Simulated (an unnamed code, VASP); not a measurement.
## Two plane-wave programs on AlCl

```
CELL_PARAMETERS angstrom
0.00000 2.84863 2.84863
2.84863 0.00000 2.84863
2.84863 2.84863 0.00000
ATOMIC_POSITIONS crystal
Al 0.50000 0.50000 0.50000
Cl 0.00000 0.00000 0.00000
```

The cell was built by a generator and needn't be a form met in nature.

Alike in both runs: task relaxation of cell and atoms; functional revPBE; k mesh 8 × 8 × 8; occupations fermi-dirac, width 0.05 eV; no spin polarisation.

```csv
,VASP,unnamed code
version,VASP 6.6.1,unnamed code
potentials or method,"VASP PAW PBE potentials, release 64 (Al, Cl)",unnamed-code PAW
plane-wave cutoff (eV),600,420
valence electrons in the cell,10,10
```

VASP gave:

| Property | Result |
| --- | --- |
| gap on the k mesh at the Fermi level, each at its own relaxed structure (eV) | 0.91 |
| relaxed volume (Å³/atom) | 29.61 |
| relaxed cell length with the largest relative difference (Å) | 4.375 |
| energy change over the relaxation (meV/atom) | -116 |

Question: What did the unnamed code give for the same quantities?

Answer: gap on the k mesh at the Fermi level, each at its own relaxed structure (eV): 0.91; relaxed volume (Å³/atom): 29.68; relaxed cell length with the largest relative difference (Å): 4.378; energy change over the relaxation (meV/atom): -118.

Caveats: the volume moved by over 15 %; the PAW data sets were made with another functional, which shifts forces and pressure a little (VASP); the plane-wave basis is chosen anew once the cell has moved, so the energies of steps on either side of that aren't comparable (unnamed code); the PAW data sets come from PBE, with cores solved anew for the run's functional, which leaves a small shift of forces and pressure (unnamed code). A k mesh can miss the band edges. revPBE gaps usually lie below the measured ones, often by a third to a half.

Cost of the runs:

- unnamed code: 3.8 s of wall time on 2 threads of an Arm Neoverse V1, started by `dft run input.yaml --threads 2 --pin off --max-ram 5632MiB --backend cpu --events-out ev --progress --plain --runs-dir out`.

Each run was timed once on a shared host, so it is rough. The unnamed code's time covers its whole relaxation, of 6 steps. The unnamed code was a development build.
